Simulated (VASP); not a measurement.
Data:

```
PbO
1.0
    3.99951     0.00000     0.00000
    0.00000     3.99951     0.00000
    0.00000     0.00000     5.25982
Pb O
2 2
Cartesian
  1.83070  -0.08214   1.04594
  0.06994   2.08889   4.05895
  2.02087   1.95992  -0.00740
  0.07800   0.03285   0.16234
```

Calculation: LDA (Ceperley-Alder, Perdew-Zunger), VASP's LDA PAW potentials (set 64) (plane waves; VASP 6.6.1). Settings: EDIFF = 1E-03, 400 eV cut-off, 7×7×5 Γ-centred mesh, Fermi-Dirac smearing of 0.050 eV, potentials Pb_d O.

At this cut-off the stress carries a Pulay error, which pulls relaxed volumes low.

Task: The ions are relaxed. Predict the relaxed structure.

Result: 
```
PbO
1.0
    3.99951     0.00000     0.00000
    0.00000     3.99951     0.00000
    0.00000     0.00000     5.25982
Pb O
2 2
Cartesian
  1.99714   3.99001   1.16847
  0.00337   2.00918   4.09262
  2.00098   1.99514   5.25927
  3.99753   0.00469   5.25911
```
Space group P2_1/m (11), at a tolerance of 0.03 Å. The undisplaced crystal is P4/nmm (129); the lower symmetry comes from small displacements that this loose relaxation leaves, not from a distorted phase.

Task: How much energy does the relaxation gain?

Result: The energy (σ→0) changes by -178.4 meV/atom, in 22 ionic steps.

| step | E(σ→0) (eV) | max force (eV/Å) | pressure (GPa) | volume (Å³) |
|---|---|---|---|---|
| 1 | -23.6775 | 4.683 | 1.85 | 84.14 |
| 2 | -24.3162 | 0.604 | -5.86 | 84.14 |
| 3 | -24.3294 | 0.517 | -5.30 | 84.14 |
| 4 | -24.3301 | 0.496 | -5.30 | 84.14 |
| 5 | -24.3302 | 0.498 | -5.13 | 84.14 |
| 6 | -24.3582 | 0.332 | -3.80 | 84.14 |
| 7 | -24.3799 | 0.317 | -4.55 | 84.14 |
| 8 | -24.3814 | 0.360 | -3.83 | 84.14 |
| 9 | -24.3894 | 0.068 | -4.31 | 84.14 |
| 10 | -24.3893 | 0.080 | -4.92 | 84.14 |
| 11 | -24.3893 | 0.161 | -4.44 | 84.14 |
| 12 | -24.3893 | 0.095 | -4.50 | 84.14 |
| 13 | -24.3899 | 0.142 | -4.35 | 84.14 |
| 14 | -24.3899 | 0.123 | -4.55 | 84.14 |
| 15 | -24.3899 | 0.121 | -4.41 | 84.14 |
| 16 | -24.3899 | 0.119 | -4.50 | 84.14 |
| 17 | -24.3899 | 0.129 | -4.48 | 84.14 |
| 18 | -24.3899 | 0.122 | -4.48 | 84.14 |
| 19 | -24.3909 | 0.033 | -4.34 | 84.14 |
| 20 | -24.3909 | 0.051 | -4.55 | 84.14 |
| 21 | -24.3910 | 0.043 | -4.37 | 84.14 |
| 22 | -24.3911 | 0.030 | -4.72 | 84.14 |

The structure comes from a computed database's PbO entry, with its atoms moved at random before the run, so the energy gained is mostly that of undoing these displacements; how it stands against other phases isn't given here. This run relaxes the ions in a fixed cell. The run is one of a series of settings (EDIFF = 1E-03, EDIFFG = -0.03, IBRION = 2, NSW = 50 against the base run), some of them coarse on purpose.
